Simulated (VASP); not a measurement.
# Bi2Te2ICl (P4mm) in VASP: further runs

The runs below take Bi2Te2ICl through single point, with PBE, PBEsol.

Everything below comes from runs of VASP 6.6.1. Logs are shortened: lines on timing, memory, paths and dates and some standing lists are left out, and cuts for length are marked.

## (1) The cell of the first run

It takes space group P4mm (No. 99, tetragonal). The conventional cell has a = 6.018 Å, b = 6.018 Å, c = 6.815 Å, α = 90.00°, β = 90.00°, γ = 90.00°. Within 3.3 Å of Bi (site symmetry 4mm) lie 1 Cl at 2.52 Å and 4 Te at 3.18 Å. Within 4.0 Å of Bi (site symmetry 4mm) lie 2 I at 2.88 to 3.94 Å and 4 Te at 3.15 Å. I (site symmetry 4mm) has 2 Bi at 2.88 to 3.94 Å within 4.0 Å. Within 3.3 Å of Cl (site symmetry 4mm) lie 1 Bi at 2.52 Å. Within 4.9 Å of Te (site symmetry 2mm) lie 4 Bi at 3.15 to 3.18 Å and 4 I at 4.24 to 4.87 Å and 4 Te at 4.26 Å and 4 Cl at 4.45 to 4.65 Å.

## (2) Single point, PBE

The input, INCAR:

```
ALGO = Normal
EDIFF = 1E-7
ENCUT = 520
GGA = PE
ISIF = 2
ISMEAR = 0
LASPH = T
LCHARG = F
LREAL = F
LWAVE = F
NBANDS = 37
NELM = 100
PREC = Accurate
SIGMA = 0.03
```

The input, KPOINTS:

```
k-points
0
Gamma
  6 6 4
```

The input, POSCAR:

```
Bi2Te2ICl
1.0
    6.0181429844      0.0000000000      0.0000000000
    0.0000000000      6.0181429844      0.0000000000
    0.0000000000      0.0000000000      6.8151023526
Bi I Cl Te
2 1 1 2
Direct
    0.5000000000      0.5000000000      0.8447594279
    0.0000000000      0.0000000000      0.1338074969
    0.0000000000      0.0000000000      0.5563336173
    0.5000000000      0.5000000000      0.4754764340
    0.0000000000      0.5000000000     -0.0051884880
    0.5000000000      0.0000000000     -0.0051884880
```

Potentials or basis: VASP PAW PBE potentials, release 64 (Bi_d, I, Cl, Te).

Launch:

```console
$ cat potpaw_PBE.64/Bi_d/POTCAR potpaw_PBE.64/I/POTCAR potpaw_PBE.64/Cl/POTCAR potpaw_PBE.64/Te/POTCAR > POTCAR
$ mpirun -np 1 vasp_std > vasp.out
```

OUTCAR:

```text
EDIFF = 1E-7
   ENCUT = 520
   GGA = PE
   ISIF = 2
   ISMEAR = 0
   LASPH = T
   LREAL = F
   NELM = 100
   PREC = Accurate

 ion  position               nearest neighbor table
   1  0.500  0.500  0.845-   4 2.52   5 3.18   6 3.18   6 3.18   5 3.18
   2  0.000  0.000  0.134-   3 2.88   5 3.15   6 3.15   5 3.15   6 3.15
   3  0.000  0.000  0.556-   2 2.88
   4  0.500  0.500  0.475-   1 2.52
   5  0.000  0.500  0.995-   2 3.15   2 3.15   1 3.18   1 3.18
   6  0.500  0.000  0.995-   2 3.15   2 3.15   1 3.18   1 3.18

  LATTYP: Found a simple tetragonal cell.
 ALAT       =     6.0181429844
 C/A-ratio  =     1.1324261272

  Lattice vectors:

 A1 = (   6.0181429844,   0.0000000000,   0.0000000000)
 A2 = (   0.0000000000,   6.0181429844,   0.0000000000)
 A3 = (   0.0000000000,   0.0000000000,   6.8151023526)

Analysis of symmetry for initial positions (statically):
=====================================================================
 Subroutine PRICEL returns:
 Original cell was already a primitive cell.

 Routine SETGRP: Setting up the symmetry group for a
 simple tetragonal supercell.

 Subroutine GETGRP returns: Found  8 space group operations
 (whereof  8 operations were pure point group operations)
 out of a pool of 16 trial point group operations.

The static configuration has the point symmetry C_4v.

Analysis of symmetry for dynamics (positions and initial velocities):
=====================================================================
 Subroutine PRICEL returns:
 Original cell was already a primitive cell.

 Routine SETGRP: Setting up the symmetry group for a
 simple tetragonal supercell.

 Subroutine GETGRP returns: Found  8 space group operations
 (whereof  8 operations were pure point group operations)
 out of a pool of 16 trial point group operations.

The dynamic configuration has the point symmetry C_4v.

 Subroutine INISYM returns: Found  8 space group operations
 (whereof  8 operations are pure point group operations),
 and found     1 'primitive' translations

----------------------------------------------------------------------------------------

                                     Primitive cell

  volume of cell :     246.8297

  direct lattice vectors                    reciprocal lattice vectors
     6.018142984  0.000000000  0.000000000     0.166164214  0.000000000  0.000000000
     0.000000000  6.018142984  0.000000000     0.000000000  0.166164214  0.000000000
     0.000000000  0.000000000  6.815102353     0.000000000  0.000000000  0.146732939

  length of vectors
     6.018142984  6.018142984  6.815102353     0.166164214  0.166164214  0.146732939

  position of ions in fractional coordinates (direct lattice)
     0.500000000  0.500000000  0.844759428
     0.000000000  0.000000000  0.133807497
     0.000000000  0.000000000  0.556333617
     0.500000000  0.500000000  0.475476434
     0.000000000  0.500000000  0.994811512
     0.500000000  0.000000000  0.994811512

  ion indices of the primitive-cell ions
   primitive index   ion index
                 1           1
                 2           2
                 3           3
                 4           4
                 5           5
                 6           6

----------------------------------------------------------------------------------------

 KPOINTS: k-points

Automatic generation of k-mesh.
 Grid dimensions read from file:
 generate k-points for:    6    6    4

 Generating k-lattice:

  Cartesian coordinates                     Fractional coordinates (reciprocal lattice)
     0.027694036  0.000000000  0.000000000     0.166666667  0.000000000  0.000000000
     0.000000000  0.027694036  0.000000000     0.000000000  0.166666667  0.000000000
     0.000000000  0.000000000  0.036683235     0.000000000  0.000000000  0.250000000

  Length of vectors
     0.027694036  0.027694036  0.036683235

  Shift w.r.t. Gamma in fractional coordinates (k-lattice)
     0.000000000  0.000000000  0.000000000

 Subroutine IBZKPT returns following result:
 ===========================================

 Found     30 irreducible k-points:

 Following reciprocal coordinates:
            Coordinates               Weight
  0.000000  0.000000  0.000000      1.000000
  0.166667  0.000000  0.000000      4.000000
  0.333333  0.000000  0.000000      4.000000
  0.500000  0.000000  0.000000      2.000000
  0.166667  0.166667  0.000000      4.000000
  0.333333  0.166667  0.000000      8.000000
[... 16 lines left out ...]
  0.333333  0.000000  0.500000      4.000000
  0.500000  0.000000  0.500000      2.000000
 [... further k-points ...]
   k-points           NKPTS =     30   k-points in BZ     NKDIM =     30   number of bands    NBANDS=     37
   number of dos      NEDOS =    301   number of ions     NIONS =      6
   total plane-waves  NPLWV = 124416
   dimension x,y,z NGX =    48 NGY =   48 NGZ =   54
   dimension x,y,z NGXF=    96 NGYF=   96 NGZF=  108
   ions per type =               2   1   1   2
   NGX,Y,Z   is equivalent  to a cutoff of  13.26, 13.26, 13.17 a.u.
   NGXF,Y,Z  is equivalent  to a cutoff of  26.52, 26.52, 26.35 a.u.
 SYSTEM =  unknown system
   PREC   = accura    normal or accurate (medium, high low for compatibility)
   ISTART =      0    job   : 0-new  1-cont  2-samecut
   ICHARG =      2    charge: 1-file 2-atom 10-const
   ISPIN  =      1    spin polarized calculation?
   LNONCOLLINEAR =      F non collinear calculations
   LSORBIT =      F    spin-orbit coupling
   LASPH  =      T    aspherical Exc in radial PAW
   ENCUT  =  520.0 eV  38.22 Ry    6.18 a.u.  11.19 11.19 12.67*2*pi/ulx,y,z
   NELM   =    100;   NELMIN=  2; NELMDL= -5     # of ELM steps
   EDIFF  = 0.1E-06   stopping-criterion for ELM
   LREAL  =      F    real-space projection
   EDIFFG = 0.1E-05   stopping-criterion for IOM
   NSW    =      0    number of steps for IOM
   IBRION =     -1    ionic relax: 0-MD 1-quasi-New 2-CG
   NFREE  =      0    steps in history (QN), initial steepest desc. (CG)
   ISIF   =      2    stress and relaxation
   ISYM   =      2    0-nonsym 1-usesym 2-fastsym
   POTIM  = 0.5000    time-step for ionic-motion
   TEBEG  =    0.0;   TEEND  =   0.0 temperature during run
   PSTRESS=    0.0 pullay stress
   NELECT =      56.0000    total number of electrons
   NUPDOWN=      -1.0000    fix difference up-down
   EMIN   =  10.00;   EMAX   =-10.00  energy-range for DOS
   EFERMI =   0.00;   METHOD = LEGACY
   ISMEAR =     0;   SIGMA  =   0.03  broadening in eV -4-tet -1-fermi 0-gaus
   EFERMI_NEDOS =   21; number of points for ismear=-14 and -15
   IALGO  =     38    algorithm
   IMIX   =      4    mixing-type and parameters
     AMIX     =   0.40;   BMIX     =  1.00
     AMIX_MAG =   1.60;   BMIX_MAG =  1.00
  volume/ion in A,a.u.               =      41.14       277.61
  Fermi-wavevector in a.u.,A,eV,Ry     =   0.998478  1.886849 13.564434  0.996958
  Thomas-Fermi vector in A             =   2.130704
   LORBIT       =      0    0 simple, 1 ext, 2 COOP (PROOUT), +10 PAW based schemes
   GGA     = PE    functional components
   LHFCALC =     F    Hartree Fock is set to
   AEXX    =    0.0000 exact exchange contribution
   IVDW    =     0    specifies the selected vdW correction
   LEPSILON=     F    determine dielectric tensor
   LRPA    =     F    only Hartree local field effects (RPA)
 non-spin polarized calculation
 Gauss-broadening in eV      SIGMA  =   0.03
  energy-cutoff  :      520.00
  volume of cell :      246.83
 maximum number of plane-waves:      6688
 NGX is ok and might be reduce to    48
   NGX = 23   NGY = 23   NGZ = 25

 number of electron      56.0000007 magnetization

 Free energy of the ion-electron system (eV)
  ---------------------------------------------------
  ext. energy  EPLUGINS =         0.00000000
  ---------------------------------------------------
  free energy    TOTEN  =       -19.33394525 eV

  energy without entropy =      -19.33394525  energy(sigma->0) =      -19.33394525

 E-fermi :   2.9032     XC(G=0):  -7.9668

 val. band max:        2.7313390915   @ k =   0.5000   0.5000   0.0000
 cond. band min:       3.3681755357   @ k =   0.3333   0.3333   0.5000
 fundamental gap:      0.6368364442
 Fermi energy:         2.9032132833

 k-point     1 :       0.0000    0.0000    0.0000
  band No.  band energies     occupation
      1     -20.3793      2.00000
      2     -20.3262      2.00000
      3     -20.3262      2.00000
      4     -20.3117      2.00000
      5     -20.3089      2.00000
      6     -20.2385      2.00000
[... 29 lines left out ...]
     36       7.8166      0.00000
     37       8.3397      0.00000

 k-point     2 :       0.1667    0.0000    0.0000
  band No.  band energies     occupation
      1     -20.3792      2.00000
      2     -20.3262      2.00000
      3     -20.3262      2.00000
      4     -20.3115      2.00000
      5     -20.3089      2.00000
      6     -20.2384      2.00000
[... 29 lines left out ...]
     36       8.0951      0.00000
     37       8.5217      0.00000

 k-point     3 :       0.3333    0.0000    0.0000
  band No.  band energies     occupation
      1     -20.3791      2.00000
      2     -20.3263      2.00000
      3     -20.3262      2.00000
      4     -20.3110      2.00000
      5     -20.3090      2.00000
      6     -20.2382      2.00000
[... 29 lines left out ...]
     36       8.4158      0.00000
     37       8.7117      0.00000

 k-point     4 :       0.5000    0.0000    0.0000
  band No.  band energies     occupation
      1     -20.3791      2.00000
      2     -20.3263      2.00000
      3     -20.3262      2.00000
      4     -20.3108      2.00000
      5     -20.3090      2.00000
      6     -20.2381      2.00000
[... 29 lines left out ...]
     36       8.6032      0.00000
     37       9.5483      0.00000
[... 683 lines left out ...]
      1     -20.3790      2.00000
      2     -20.3262      2.00000
      3     -20.3262      2.00000
      4     -20.3115      2.00000
      5     -20.3089      2.00000
      6     -20.2381      2.00000
[... 29 lines left out ...]
     36       8.8843      0.00000
     37       9.5618      0.00000

 k-point    23 :       0.3333    0.0000    0.5000
  band No.  band energies     occupation
      1     -20.3789      2.00000
      2     -20.3263      2.00000
      3     -20.3262      2.00000
      4     -20.3110      2.00000
      5     -20.3090      2.00000
      6     -20.2380      2.00000
[... 29 lines left out ...]
     36       9.2557      0.00000
     37       9.4615      0.00000

 k-point    24 :       0.5000    0.0000    0.5000
  band No.  band energies     occupation
      1     -20.3788      2.00000
      2     -20.3263      2.00000
      3     -20.3262      2.00000
      4     -20.3108      2.00000
      5     -20.3090      2.00000
      6     -20.2379      2.00000
[... 29 lines left out ...]
     36       9.4865      0.00000
     37       9.5759      0.00000

 [... further k-points ...]

------------------------ aborting loop because EDIFF is reached ----------------------------------------

  FORCE on cell =-STRESS in cart. coord.  units (eV):
  Direction    XX          YY          ZZ          XY          YZ          ZX
  --------------------------------------------------------------------------------------
  -------------------------------------------------------------------------------------
  Total       -0.0393577     -0.0393577     -0.0444728      0.0000000      0.0000000      0.0000000
  in kB       -0.2554720     -0.2554720     -0.2886743      0.0000000      0.0000000      0.0000000
  external PRESSURE =      -0.2665394 kB  Pullay stress =       0.0000000 kB

 VOLUME and BASIS-vectors are now :
 -----------------------------------------------------------------------------
  energy-cutoff  :      520.00
  volume of cell :      246.83
      direct lattice vectors                 reciprocal lattice vectors
     6.018142984  0.000000000  0.000000000     0.166164214  0.000000000  0.000000000
     0.000000000  6.018142984  0.000000000     0.000000000  0.166164214  0.000000000
     0.000000000  0.000000000  6.815102353     0.000000000  0.000000000  0.146732939

 POSITION                                       TOTAL-FORCE (eV/Angst)
 -----------------------------------------------------------------------------------
      3.00907      3.00907      5.75712        -0.000000      0.000000      0.000216
      0.00000      0.00000      0.91191         0.000000     -0.000000     -0.005238
      0.00000      0.00000      3.79147        -0.000000     -0.000000      0.000131
      3.00907      3.00907      3.24042        -0.000000     -0.000000      0.005406
      0.00000      3.00907      6.77974        -0.000000     -0.000000     -0.000258
      3.00907      0.00000      6.77974        -0.000000     -0.000000     -0.000258
 -----------------------------------------------------------------------------------
    total drift:                                0.000000      0.000000     -0.001590

  FREE ENERGIE OF THE ION-ELECTRON SYSTEM (eV)
  ---------------------------------------------------
  free  energy   TOTEN  =       -19.3339452546 eV

  energy  without entropy=      -19.3339452546  energy(sigma->0) =      -19.33394525
```

Run time: 3.6 min. Hardware: 1 thread of Intel Xeon Platinum 8488C (Sapphire Rapids), shared host; peak memory 0.51 GiB.

Results:

| Property | Result |
| --- | --- |
| Free energy | -19.3339 eV |
| Pressure | 0.0 GPa |
| Largest force | 0.005 eV/Å |
| Band gap on the k mesh | 0.64 eV (least direct gap 0.85 eV) |

Forces in eV/Å, atoms in the order of the input:
```
Bi   0.000  0.000  0.000
Bi   0.000  0.000 -0.005
I    0.000  0.000  0.000
Cl   0.000  0.000  0.005
Te   0.000  0.000  0.000
Te   0.000  0.000  0.000
```

Caveat: spin-orbit coupling is left out, which moves the levels of the heavy elements.

[end of part 1 of 2]
